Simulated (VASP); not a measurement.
Output of a VASP run:

File OSZICAR:
```
...
DAV:   2    -0.651092976675E+02   -0.35164E-03   -0.96068E-03  1739   0.448E-01    0.816E-02
DAV:   3    -0.651091574072E+02    0.14026E-03   -0.28690E-03  1565   0.228E-01    0.492E-02
DAV:   4    -0.651090446485E+02    0.11276E-03   -0.85104E-04  1764   0.130E-01    0.483E-02
DAV:   5    -0.651090452539E+02   -0.60538E-06   -0.18957E-04  1726   0.567E-02    0.169E-02
DAV:   6    -0.651090446239E+02    0.63002E-06   -0.23973E-05  1206   0.234E-02
   6 F= -.65109045E+02 E0= -.65111729E+02  d E =-.105660E-01
       N       E                     dE             d eps       ncg     rms          rms(c)
DAV:   1    -0.651146664643E+02   -0.56212E-02   -0.58506E-01  1332   0.329E+00    0.243E-01
DAV:   2    -0.651156305016E+02   -0.96404E-03   -0.26641E-02  1731   0.748E-01    0.133E-01
DAV:   3    -0.651152723876E+02    0.35811E-03   -0.83076E-03  1560   0.386E-01    0.833E-02
DAV:   4    -0.651149336351E+02    0.33875E-03   -0.24718E-03  1785   0.222E-01    0.828E-02
DAV:   5    -0.651149466808E+02   -0.13046E-04   -0.54342E-04  1808   0.951E-02    0.316E-02
DAV:   6    -0.651149394915E+02    0.71893E-05   -0.77116E-05  1289   0.397E-02
   7 F= -.65114939E+02 E0= -.65117340E+02  d E =-.164608E-01
       N       E                     dE             d eps       ncg     rms          rms(c)
DAV:   1    -0.651150546629E+02   -0.10798E-03   -0.90263E-03  1347   0.410E-01    0.290E-02
DAV:   2    -0.651150705016E+02   -0.15839E-04   -0.41864E-04  1705   0.943E-02    0.183E-02
DAV:   3    -0.651150638292E+02    0.66724E-05   -0.10573E-04  1404   0.448E-02    0.979E-03
DAV:   4    -0.651150606453E+02    0.31839E-05   -0.37080E-05  1239   0.276E-02
   8 F= -.65115061E+02 E0= -.65117492E+02  d E =-.165820E-01
       N       E                     dE             d eps       ncg     rms          rms(c)
DAV:   1    -0.651180737362E+02   -0.30099E-02   -0.85637E-02  1363   0.129E+00    0.104E-01
DAV:   2    -0.651182381012E+02   -0.16436E-03   -0.44494E-03  1599   0.312E-01    0.542E-02
DAV:   3    -0.651181573729E+02    0.80728E-04   -0.17092E-03  1581   0.174E-01    0.318E-02
DAV:   4    -0.651180951928E+02    0.62180E-04   -0.43971E-04  1811   0.939E-02    0.387E-02
DAV:   5    -0.651181034702E+02   -0.82774E-05   -0.76639E-05  1806   0.362E-02
   9 F= -.65118103E+02 E0= -.65120571E+02  d E =-.304282E-02
       N       E                     dE             d eps       ncg     rms          rms(c)
DAV:   1    -0.651184271394E+02   -0.33195E-03   -0.14911E-02  1396   0.536E-01    0.473E-02
DAV:   2    -0.651184526750E+02   -0.25536E-04   -0.84536E-04  1562   0.136E-01    0.242E-02
DAV:   3    -0.651184386911E+02    0.13984E-04   -0.32274E-04  1614   0.768E-02    0.169E-02
DAV:   4    -0.651184256261E+02    0.13065E-04   -0.82223E-05  1401   0.420E-02    0.149E-02
DAV:   5    -0.651184271372E+02   -0.15111E-05   -0.16513E-05   930   0.202E-02
  10 F= -.65118427E+02 E0= -.65120891E+02  d E =-.336649E-02
       N       E                     dE             d eps       ncg     rms          rms(c)
DAV:   1    -0.651193195882E+02   -0.89396E-03   -0.21061E-02  1337   0.638E-01    0.463E-02
DAV:   2    -0.651193456352E+02   -0.26047E-04   -0.77118E-04  1553   0.131E-01    0.184E-02
DAV:   3    -0.651193479591E+02   -0.23240E-05   -0.11300E-04  1776   0.487E-02    0.162E-02
DAV:   4    -0.651193431342E+02    0.48249E-05   -0.46070E-05  1291   0.305E-02
  11 F= -.65119343E+02 E0= -.65121783E+02  d E =-.915997E-03
```

### OUTCAR
```
------------------------ aborting loop because EDIFF is reached ----------------------------------------
  FORCE on cell =-STRESS in cart. coord.  units (eV):
  Direction    XX          YY          ZZ          XY          YZ          ZX
  --------------------------------------------------------------------------------------
  Total       -1.6653633     -4.2397616      0.5302481      0.0000000      0.0000000     -0.1197016
  in kB       -4.4922186    -11.4365049      1.4303128      0.0000000      0.0000000     -0.3228879
  external PRESSURE =      -4.8328035 kB  Pullay stress =       0.0000000 kB
  volume of cell :      593.96
      direct lattice vectors                 reciprocal lattice vectors
     6.990152965  0.000000000  0.000000000     0.143058386  0.000000000  0.000000000
     0.000000000  2.853717442  0.000000000     0.000000000  0.350420117  0.000000000
     0.000000000  0.000000000 29.775636587     0.000000000  0.000000000  0.033584504
 POSITION                                       TOTAL-FORCE (eV/Angst)
 -----------------------------------------------------------------------------------
      4.68943      0.71343      7.93168         0.002420     -0.000000     -0.018984
      6.96508      2.14029      8.70817        -0.001250     -0.000000     -0.008022
      2.30971      0.71343      9.38326         0.008473     -0.000000     -0.001215
      4.65481      2.14029     10.37910         0.003694     -0.000000     -0.004302
      0.01723      0.71343     11.17324        -0.010292      0.000000      0.001157
      2.34045      2.14029     11.93944         0.000314     -0.000000     -0.011717
      4.66958      0.71343     12.82301         0.008206     -0.000000      0.008966
      0.01938      2.14029     13.66239        -0.006620     -0.000000     -0.005782
      2.34235      0.71343     14.47593         0.006588      0.000000     -0.011706
      4.64780      2.14029     15.29970        -0.006588     -0.000000      0.011706
      6.97077      0.71343     16.11325         0.006620      0.000000      0.005782
      2.32057      2.14029     16.95263        -0.008206      0.000000     -0.008966
      4.64970      0.71343     17.83620        -0.000314      0.000000      0.011717
      6.97293      2.14029     18.60239         0.010292     -0.000000     -0.001157
      2.33534      0.71343     19.39653        -0.003694     -0.000000      0.004302
      4.68044      2.14029     20.39237        -0.008473     -0.000000      0.001215
      0.02507      0.71343     21.06747         0.001250     -0.000000      0.008022
      2.30072      2.14029     21.84395        -0.002420     -0.000000      0.018984
 -----------------------------------------------------------------------------------
    total drift:                               -0.000000     -0.000000     -0.000000
  FREE ENERGIE OF THE ION-ELECTRON SYSTEM (eV)
  ---------------------------------------------------
  free  energy   TOTEN  =       -65.1193431342 eV

  energy  without entropy=      -65.1266622779  energy(sigma->0) =      -65.12178285

 reached required accuracy - stopping structural energy minimisation
```
(Selected blocks of OUTCAR.)

File POSCAR:
```
Al(211) slab
1
    6.9901529648    -0.0000000000    -0.0000000000
   -0.0000000000     2.8537174425     0.0000000000
    0.0000000000     0.0000000000    29.7756365873
Al
18
Direct
  0.6666670000   0.2500000000   0.2648320000
  0.0000000000   0.7500000000   0.2924990000
  0.3333330000   0.2500000000   0.3201660000
  0.6666670000   0.7500000000   0.3478320000
  0.0000000000   0.2500000000   0.3754990000
  0.3333330000   0.7500000000   0.4031660000
  0.6666670000   0.2500000000   0.4308330000
  0.0000000000   0.7500000000   0.4585000000
  0.3333330000   0.2500000000   0.4861670000
  0.6666670000   0.7500000000   0.5138330000
  1.0000000000   0.2500000000   0.5415000000
  0.3333330000   0.7500000000   0.5691670000
  0.6666670000   0.2500000000   0.5968340000
  1.0000000000   0.7500000000   0.6245010000
  0.3333330000   0.2500000000   0.6521680000
  0.6666670000   0.7500000000   0.6798340000
  1.0000000000   0.2500000000   0.7075010000
  0.3333330000   0.7500000000   0.7351680000
```

Task: Write an INCAR and KPOINTS that could have produced this output.

Result: One answer among several that fit: the input of the run itself, PBE GGA, plane waves, VASP's PBE PAW potentials (set 64).

### KPOINTS
```
Automatic mesh
0
Gamma
4 10 1
0 0 0
```

**INCAR**
```
! general
SYSTEM = Al(211) slab
PREC   = Normal
ENCUT  = 400   ! plane-wave cut-off (eV)
LREAL  = Auto   ! projection in real space or not
LASPH  = .True.   ! aspherical one-centre terms

! electronic loop
EDIFF  = 1E-5   ! SCF stop (eV)
NELM   = 100
NELMIN = 4
ALGO   = Normal   ! blocked Davidson

! smearing
ISMEAR = 1   ! Methfessel-Paxton
SIGMA  = 0.1   ! width (eV)

! functional
GGA    = PE   ! PBE

! ions
IBRION = 2   ! conjugate gradients
NSW    = 50   ! most ionic steps
ISIF   = 2   ! forces and stress, cell fixed
EDIFFG = -0.03

! output
LWAVE  = .True.
LCHARG = .False.

! other
LDIPOL = .True.
IDIPOL = 3
DIPOL  = 0.5 0.5 0.5
```

POTCAR, in this order: Al (PBE.64 set). Program: vasp_std.

The cell is a thin slab with vacuum, built from Al (fcc): (211) face.
